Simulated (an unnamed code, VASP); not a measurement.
# Cross-check of SrAl6ZnSi19O49 between VASP and the unnamed code, part 2 of 3

One calculation is typed for both programs; each brings its own data sets. How far apart do they land? Of the first pair: The structure shown is frame 133 of the unnamed code's trajectory.

VASP 6.6.1 and the unnamed code.

So far: The structure; the unnamed code: dynamics, PBE.

## 3. VASP: single point, PBE, pair 1

Level of this step: PBE; plane waves and PAW (Si, Al, Sr_sv, Zn, O) (VASP).

The same cell, functional, mesh and smearing now go to VASP, with its own data sets.

Lines of VASP's logs that name or quote its potential files are left out.

The input, INCAR:

```
SYSTEM = SrAl6ZnSi19O49
PREC = Accurate
ENCUT = 520
EDIFF = 1E-06
NELM = 120
ISMEAR = -1
SIGMA = 0.05
LREAL = Auto
ALGO = Normal
GGA = PE
NBANDS = 264
LORBIT = 11
LWAVE = .FALSE.
LCHARG = .FALSE.
ISIF = 2
LASPH = .TRUE.
GGA_COMPAT = .FALSE.
EFERMI = MIDGAP
NCORE = 2
```

The input, POSCAR:

```
SrAl6ZnSi19O49
1.0
   10.2128000000      0.0000000000      0.0000000000
    0.0000000000     10.2128000000      0.0000000000
    0.0000000000      0.0000000000     10.2128000000
Si Al Sr Zn O
19 6 1 1 49
Direct
    0.9516391195      0.7500783331      0.1419689018
    0.1427913990      0.3383107473      0.3192562275
    0.5856082563      0.8368126273      0.5345057183
    0.0797332759      0.9081642645      0.7495985430
    0.0169689018      0.0220409682      0.0283761554
    0.2236409212      0.6491167946      0.7549643585
    0.3511084130      0.5403415322      0.0264472035
    0.4651221996      0.3651887827      0.3466630111
    0.4374020837      0.0910719881      0.4599130503
    0.1719508852      0.6076688078      0.2638845371
    0.4954273069      0.7940819364      0.0649381169
    0.4491030863      0.2401300329      0.9975814664
    0.6733412972      0.8508440389      0.8313097290
    0.7121455428      0.7387983707      0.2688782704
    0.3567092276      0.2303383989      0.7089436785
    0.8262964123      0.3608217139      0.6952647658
    0.9588849287      0.3066054363      0.0813293122
    0.6935903964      0.4507676641      0.1601421745
    0.6893310356      0.5609333386      0.8742754191
    0.3699964750      0.6346643428      0.4935668964
    0.0839926367      0.3950728498      0.7970096350
    0.5692268526      0.4518447439      0.6221506345
    0.7284192386      0.1485488798      0.9155569481
    0.9467922607      0.6528669904      0.8449298919
    0.3138708288      0.0277299076      0.1722152593
    0.0974659251      0.9756971643      0.3785445715
    0.0844038853      0.1842785524      0.6018623688
    0.1331564311      0.0313332289      0.1403043240
    0.9018976187      0.1525732414      0.0378936237
    0.4462928874      0.3381736644      0.6548938587
    0.6379347486      0.8052248159      0.1495476265
    0.2973033840      0.6536209463      0.3478184239
    0.6058475638      0.2283702804      0.9911385712
    0.2231219646      0.5463535955      0.1292104026
    0.0830428482      0.2891567445      0.1737819207
    0.7283017390      0.9848425505      0.8940251449
    0.9391547862      0.8923899420      0.0598954253
    0.3099248003      0.3530471565      0.3122943757
    0.9543514022      0.6331172646      0.0334286386
    0.5604143820      0.9919023187      0.4919610685
    0.3335813881      0.1203098073      0.5900634498
    0.5342217609      0.8242401692      0.9131775811
    0.0849228419      0.5670726931      0.7794728184
    0.3998511672      0.1724013003      0.8500313332
    0.9667378192      0.8006912894      0.7585089300
    0.4528924487      0.7601637161      0.5684141470
    0.6609646718      0.7756149146      0.4151359079
    0.1972720508      0.2800896914      0.7291046530
    0.6677992323      0.4969450102      0.0153630738
    0.8626919160      0.7828803071      0.2622101676
    0.9782331976      0.3514217453      0.6439566035
    0.3769093686      0.8851930910      0.1132010810
    0.2691034780      0.5803991070      0.6186452295
    0.3365776281      0.0321948927      0.3380463732
    0.7830369732      0.2334717218      0.7828998903
    0.5576237663      0.3892859940      0.2131051230
    0.4637024127      0.6373962087      0.0736428795
    0.7441935610      0.7154257402      0.8784662384
    0.7181184396      0.5824945167      0.2594391352
    0.0787541125      0.0073535172      0.8833522638
    0.0912286542      0.4891900360      0.3353438822
    0.4008792887      0.3932418142      0.9954958483
    0.0084501802      0.3598523422      0.9439722701
    0.8331407645      0.3779472818      0.1483040890
    0.8247787091      0.5019681184      0.7998883754
    0.0973386339      0.7499216669      0.2254915400
    0.7209090553      0.4064996867      0.5744751684
    0.2100697164      0.8117852107      0.7683886887
    0.1008440389      0.2285073633      0.4169865267
    0.4806517312      0.4871240013      0.4553305656
    0.5743968353      0.5450708914      0.7751742911
    0.3766352029      0.1665752781      0.1144935767
    0.5054343569      0.2264413285      0.4105240483
    0.6607590475      0.8411405295      0.6736252546
    0.2898519505      0.6025281999      0.8927620241
    0.0643212439      0.0017624941      0.6173331506
```

The input, KPOINTS:

```
Automatic mesh
0
Gamma
1 1 1
0 0 0
```

Potentials, in the order of the species: Si, Al, Sr_sv, Zn and O (PBE family, release 64).

Command:

```sh
> mpirun -np 8 vasp_gam
```

Numbers of over 12 decimals in the logs are rounded to 6 here.

The log of the run:

```text
[banner, memory and clock lines left out]
running    8 mpi-ranks, on    1 nodes
[...]
LDA part: xc-table for (Slater+PW92), standard interpolation
 POSCAR, INCAR and KPOINTS ok, starting setup
[...]
entering main loop
       N       E                     dE             d eps       ncg     rms          rms(c)
DAV:   1     0.413704460475E+04    0.41370E+04   -0.23472E+05   528   0.154E+03
DAV:   2    -0.217177781828E+03   -0.43542E+04   -0.41709E+04   656   0.388E+02
DAV:   3    -0.643897398268E+03   -0.42672E+03   -0.42290E+03   632   0.136E+02
DAV:   4    -0.656587289748E+03   -0.12690E+02   -0.12626E+02   648   0.259E+01
[...]
DAV:  17    -0.573619821507E+03   -0.95932E-05   -0.91985E-05   776   0.295E-02    0.132E-02
DAV:  18    -0.573619822063E+03   -0.55652E-06   -0.12278E-05   608   0.864E-03    0.104E-02
DAV:  19    -0.573619822817E+03   -0.75357E-06   -0.34645E-06   472   0.955E-03
   1 F= -.57361982E+03 E0= -.57361982E+03  d E =-.287727E-17
```

OUTCAR, selected parts (step 3):

```text
  Total       16.9407756      6.2245887     -8.3367676      8.8213697    -13.2064214     -4.8504086
  in kB       25.4805848      9.3623908    -12.5393146     13.2682035    -19.8637505     -7.2954894
  external PRESSURE =       7.4345537 kB  Pullay stress =       0.0000000 kB

 POSITION                                       TOTAL-FORCE (eV/Angst)
 -----------------------------------------------------------------------------------
      9.71890      7.66040      1.44990         3.591583      1.008136     -3.197337
      1.45830      3.45510      3.26050         1.799182      0.381473     -1.969662
      5.98070      8.54620      5.45880        -1.446727      1.744032      1.242934
      0.81430      9.27490      7.65550         0.207687      1.213307      0.968968
      0.17330      0.22510      0.28980         0.990067      0.830008      0.332973
      2.28400      6.62930      7.71030         1.434709      0.472439      0.393312
      3.58580      5.51840      0.27010        -2.134329     -0.288866     -0.244437
      4.75020      3.72960      3.54040        -0.812154      0.396671     -0.463173
      4.46710      0.93010      4.69700        -1.507568     -0.590241     -0.556876
      1.75610      6.20600      2.69500         1.192780      1.179201     -0.237355
      5.05970      8.10980      0.66320         0.419376      0.524644     -0.125551
      4.58660      2.45240     10.18810        -1.053182     -0.419642     -1.634988
      6.87670      8.68950      8.49000        -1.831316      0.937179      1.044209
      7.27300      7.54520      2.74600        -1.008494     -0.832066      1.301598
[...]
-----------------------------------------------------------------------------------
    total drift:                                0.023796     -0.023042     -0.004054

  FREE ENERGIE OF THE ION-ELECTRON SYSTEM (eV)
  ---------------------------------------------------
  free  energy   TOTEN  =      -573.6198228170 eV

  energy  without entropy=     -573.6198228170  energy(sigma->0) =     -573.61982282

[... 3 further parts left out ...]
[key lines of the parts left out:]
E-fermi :   3.1045
```

The run ends at a pressure of 0.74 GPa, with forces up to 4.9 eV/Å.

## 4. Side by side

Known differences besides the potentials themselves: the cutoff is 420 eV in the unnamed code and 520 eV in VASP (PREC = Accurate, projectors in real space). Total energies have different zeros and are not compared.

Forces on 10 of the 76 atoms, those with the largest forces and the largest differences (eV/Å; atoms numbered as in POSCAR):

| atom | unnamed code x, y, z | VASP x, y, z |
| --- | --- | --- |
| Si1 | 3.566, 0.960, -3.192 | 3.592, 1.008, -3.197 |
| Si2 | 1.763, 0.393, -1.931 | 1.799, 0.381, -1.970 |
| Si3 | -1.508, 1.716, 1.240 | -1.447, 1.744, 1.243 |
| Si14 | -1.008, -0.851, 1.218 | -1.008, -0.832, 1.302 |
| Si15 | -2.247, -0.824, 1.191 | -2.307, -0.840, 1.183 |
| Si18 | 0.433, 2.064, 1.895 | 0.435, 2.061, 1.917 |
| Si19 | 0.360, 0.375, 0.117 | 0.386, 0.380, 0.190 |
| O54 | 0.554, 0.194, 3.243 | 0.576, 0.195, 3.247 |
| O67 | 2.371, -1.093, 1.716 | 2.382, -1.088, 1.695 |
| O71 | -1.058, -0.683, -1.977 | -1.113, -0.705, -2.061 |

The forces differ by 25 meV/Å r.m.s., which is 2.4 % of the r.m.s. force of 1.045 eV/Å (both taken over all components).

## 5. The unnamed code: dynamics, PBE

One frame of this run of dynamics is then solved in both programs, so the motion causes no difference.

The structure compared here is frame 267 of the unnamed code's trajectory.

This is the run of step 2 again, met here at its other cell.

## 6. VASP: single point, PBE, pair 2

The same cell, functional, mesh and smearing now go to VASP, with its own data sets.

INCAR is that of step 3.

The input, POSCAR:

```
SrAl6ZnSi19O49
1.0
   10.2128000000      0.0000000000      0.0000000000
    0.0000000000     10.2128000000      0.0000000000
    0.0000000000      0.0000000000     10.2128000000
Si Al Sr Zn O
19 6 1 1 49
Direct
    0.9561041047      0.7657057810      0.1448378505
    0.1394524518      0.3449788501      0.3246122513
    0.5709110136      0.8341884694      0.5339084286
    0.0674545668      0.9131286229      0.7463770954
    0.0444638101      0.0347407175      0.0233236723
    0.2146326179      0.6560786464      0.7405510732
    0.3596663011      0.5523852420      0.0000195833
    0.4553599405      0.3547313176      0.3352165909
    0.4231258812      0.0909153219      0.4604907567
    0.1837008460      0.5984157136      0.2442229359
    0.4902964907      0.8023460755      0.0786366129
    0.4534897384      0.2420785681      0.0046901927
    0.6557359392      0.8605181733      0.8381344979
    0.7002682908      0.7401887827      0.2882559141
    0.3697027260      0.2099522168      0.7336675544
    0.8453313489      0.3613994203      0.6986330879
    0.9543514022      0.3055087733      0.0787541125
    0.6818502272      0.4665615698      0.1395503682
    0.6835148050      0.5611781294      0.8375176249
    0.3645327432      0.6121435845      0.4853419239
    0.0934121886      0.3985195049      0.8041281529
    0.5672195676      0.4127859157      0.6022834091
    0.7474835501      0.1457778474      0.9155373649
    0.9302150243      0.6595938430      0.8574044337
    0.3179147736      0.0361213379      0.1739287952
    0.0972113426      0.9560061883      0.3898539088
    0.0833659721      0.1955878897      0.6197712674
    0.1466101363      0.0593275106      0.1408232806
    0.9151848661      0.1476676328      0.0271815761
    0.4989620868      0.2858961303      0.6951766411
    0.6070323516      0.8217628858      0.1888414539
    0.3054108570      0.6469822184      0.3256109980
    0.6123883754      0.2176386495      0.9961616795
    0.2228575905      0.5562039793      0.0979848817
    0.0572125176      0.2869242519      0.1984960050
    0.7423723171      0.9797215259      0.8911268212
    0.9779198653      0.8982747141      0.0558710638
    0.3013473288      0.3500704998      0.3019642018
    0.9385281216      0.6487055460      0.0323809337
    0.5406548645      0.9839613035      0.4660915714
    0.3507461225      0.1108804637      0.6055244399
    0.5264080370      0.8355005483      0.9256325396
    0.0752976657      0.5759634968      0.7848582171
    0.3823045590      0.1462478458      0.8812666458
    0.9510809964      0.8118733354      0.7777201159
    0.4428853987      0.7491579195      0.5390196616
    0.6785308632      0.7550818581      0.4506403729
    0.2232688391      0.2911542378      0.7493635438
    0.6650281999      0.4900223249      0.9785269466
    0.8457425975      0.7814801034      0.2508812471
    0.0035543632      0.3567190193      0.6614542535
    0.3730906314      0.8913128623      0.1148264922
    0.2519387435      0.5866167946      0.6047019427
    0.3164949867      0.0428579821      0.3553677738
    0.8166222779      0.2378192073      0.7928579821
    0.5593666771      0.3990286699      0.2223875920
    0.4600892997      0.6401378662      0.0729378819
    0.7296921510      0.7117832524      0.8507265392
    0.7054774401      0.5930303149      0.2344508852
    0.0992577941      0.0125822497      0.8780354065
    0.0921686511      0.5019485352      0.3290086950
    0.3976480495      0.3962870124      0.9882010810
    0.0439252702      0.3775654081      0.9623707504
    0.8179245653      0.3780941564      0.1306203979
    0.8304284819      0.5099483002      0.7844273852
    0.0922176093      0.7376821244      0.2280079900
    0.7353223406      0.3813547705      0.5756207896
    0.1992499608      0.8190799781      0.7292613191
    0.1210343882      0.2378387905      0.4409270719
    0.4701844744      0.4697928090      0.4632617891
    0.5777259909      0.5394504935      0.7310923547
    0.4043846937      0.1768760771      0.1376116246
    0.4910210716      0.2245025850      0.4165752781
    0.6271835344      0.8692229359      0.6841904277
    0.3056948144      0.5987682124      0.8564742284
    0.0445127683      0.0099385085      0.6196439762
```

KPOINTS is that of step 3.

Command:

```sh
> mpirun -np 8 vasp_gam
```

The log of the run:

```text
[... set-up lines as in an earlier step ...]
 entering main loop
       N       E                     dE             d eps       ncg     rms          rms(c)
DAV:   1     0.412369504150E+04    0.41237E+04   -0.23422E+05   528   0.154E+03
DAV:   2    -0.219120224909E+03   -0.43428E+04   -0.41708E+04   648   0.388E+02
DAV:   3    -0.643710726715E+03   -0.42459E+03   -0.42071E+03   632   0.136E+02
DAV:   4    -0.656504678349E+03   -0.12794E+02   -0.12726E+02   648   0.262E+01
[...]
DAV:  17    -0.574127403015E+03   -0.36636E-05   -0.84666E-05   728   0.272E-02    0.124E-02
DAV:  18    -0.574127403906E+03   -0.89118E-06   -0.13217E-05   696   0.111E-02    0.113E-02
DAV:  19    -0.574127404037E+03   -0.13043E-06   -0.34214E-06   464   0.920E-03
   1 F= -.57412740E+03 E0= -.57412740E+03  d E =-.434733E-17
```

From OUTCAR (step 6):

```text
  Total       16.7487580     -0.5326848    -21.3401728     16.1245279     -1.4858716      0.2016656
  in kB       25.1917715     -0.8012101    -32.0977089     24.2528684     -2.2348963      0.3033249
  external PRESSURE =      -2.5690492 kB  Pullay stress =       0.0000000 kB

 POSITION                                       TOTAL-FORCE (eV/Angst)
 -----------------------------------------------------------------------------------
      9.76450      7.82000      1.47920         2.045958     -1.610809     -3.718053
      1.42420      3.52320      3.31520        -0.239229     -1.380101      0.553243
      5.83060      8.51940      5.45270        -0.629888      2.943170      1.686139
      0.68890      9.32560      7.62260         0.166738      0.615355      1.247313
      0.45410      0.35480      0.23820        -0.324117     -0.224095      0.156032
      2.19200      6.70040      7.56310        -0.559591      0.140179     -0.368156
      3.67320      5.64140      0.00020        -4.116841     -2.729517     -0.112060
      4.65050      3.62280      3.42350        -0.289962      0.838651      0.209340
      4.32130      0.92850      4.70290        -0.160448     -1.252688      1.477102
      1.87610      6.11150      2.49420        -0.436190      2.376643     -0.989240
      5.00730      8.19420      0.80310         1.033231     -1.254939     -0.451529
      4.63140      2.47230      0.04790         0.092525     -0.736216     -1.792250
      6.69690      8.78830      8.55970         0.541956     -0.399641     -0.410743
      7.15170      7.55940      2.94390        -0.672674     -0.399060      0.418285
[...]
-----------------------------------------------------------------------------------
    total drift:                               -0.028607      0.016870     -0.019548

  FREE ENERGIE OF THE ION-ELECTRON SYSTEM (eV)
  ---------------------------------------------------
  free  energy   TOTEN  =      -574.1274040366 eV

  energy  without entropy=     -574.1274040366  energy(sigma->0) =     -574.12740404

[... 2 parts as in an earlier step ...]

[... 1 further part left out ...]
[key lines of the parts left out:]
E-fermi :   3.1756
```

The run ends at a pressure of -0.26 GPa, with forces up to 4.9 eV/Å.

## 7. Differences

Forces on 9 of the 76 atoms, those with the largest forces and the largest differences (eV/Å; atoms numbered as in POSCAR):

| atom | unnamed code x, y, z | VASP x, y, z |
| --- | --- | --- |
| Si1 | 2.053, -1.647, -3.733 | 2.046, -1.611, -3.718 |
| Si3 | -0.675, 2.877, 1.642 | -0.630, 2.943, 1.686 |
| Si7 | -4.079, -2.690, -0.081 | -4.117, -2.730, -0.112 |
| Si16 | -2.336, 0.600, -1.684 | -2.329, 0.630, -1.703 |
| O32 | 1.276, 0.091, 1.613 | 1.336, 0.101, 1.665 |
| O47 | 1.276, -0.263, -2.622 | 1.284, -0.271, -2.650 |
| O51 | -2.605, 0.774, 0.429 | -2.623, 0.845, 0.454 |
| O57 | 1.913, 2.340, 0.816 | 1.946, 2.373, 0.830 |
| O71 | -1.303, -0.657, -1.635 | -1.363, -0.689, -1.714 |

The forces differ by 26 meV/Å r.m.s., which is 2.6 % of the r.m.s. force of 1.000 eV/Å (both taken over all components).

## 8. The unnamed code: dynamics, PBE

One frame of this run of dynamics is then solved in both programs, so the motion causes no difference.

The structure compared here is frame 400 of the unnamed code's trajectory.

This is the run of step 2 again, met here at its other cell.

(Part 2 of 3 ends here.)

[Lines on the potential files, build, host, timing and source positions are cut from VASP's logs without a mark.]

[Logs are printed without paths, hosts, clocks, repeated set-up lines and the standing remarks that a program may print on its own settings, such as how far it seeks lower states.]

[Hosts, paths, dates, database ids (printed as entryN), source tags and the programs' standing remarks are cut or masked in the printed files.]

[VASP runs that did not converge can be left out without a line of their own.]
